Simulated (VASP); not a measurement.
A run of VASP 6.6.1 is set up as follows.

File INCAR:

```
SYSTEM = Ta2NF2
PREC = Accurate
ENCUT = 520
EDIFF = 1E-7
ISMEAR = 0
SIGMA = 0.1
LREAL = .FALSE.
LASPH = .TRUE.
NELM = 100
ALGO = Fast
ISIF = 2
LWAVE = .FALSE.
LCHARG = .FALSE.
LDIPOL = .TRUE.
IDIPOL = 3
DIPOL = 0.5 0.5 0.482
GGA = PE
IVDW = 12
NBANDS = 28
```

KPOINTS

```
Automatic mesh
0
G
  15 15 1
  0 0 0
```

The input POSCAR:

```
Ta2NF2
1.0
    2.9375260814      0.0000000000      0.0000000000
   -1.4687630407      2.5439722108      0.0000000000
    0.0000000000      0.0000000000     35.2663223568
Ta N F
2 1 2
Direct
    0.3333333333      0.6666666667      0.5205480138
    0.6666666667      0.3333333333      0.4435445745
    0.0000000000      0.0000000000      0.4820462941
    0.0000000000      0.0000000000      0.5631839684
    0.0000000000      0.0000000000      0.4009086199
```

Potentials or basis: VASP PAW PBE potentials, release 64 (Ta_pv, N, F).

Run with:

```console
$ cat potpaw_PBE.64/Ta_pv/POTCAR potpaw_PBE.64/N/POTCAR potpaw_PBE.64/F/POTCAR > POTCAR
$ mpirun -np 1 vasp_std > vasp.out
```

**Question.** Estimate the largest force.

**Answer.** 0.037 eV/Å.

**Question.** What does it give for the dispersion energy per atom?

**Answer.** -0.236 eV.

**Question.** Predict the band gap on the k mesh.

**Answer.** None (metal or under the smearing width).

Forces in eV/Å, atoms in the order of the input:
```
Ta   0.000  0.000  0.015
Ta   0.000  0.000 -0.015
N    0.000  0.000  0.000
F    0.000  0.000  0.037
F    0.000  0.000 -0.037
```

Caveat: an odd number of electrons without spin polarisation forces a metal; a magnetic or distorted state may lie lower. Spin-orbit coupling is left out, which matters for the levels of Ta.

Timing: the PBE+D3(BJ) single point behind this (5 atoms in its input) took 3.2 min of wall time on one MPI rank of Intel Xeon 6975P-C (Granite Rapids). The host was shared with other jobs.
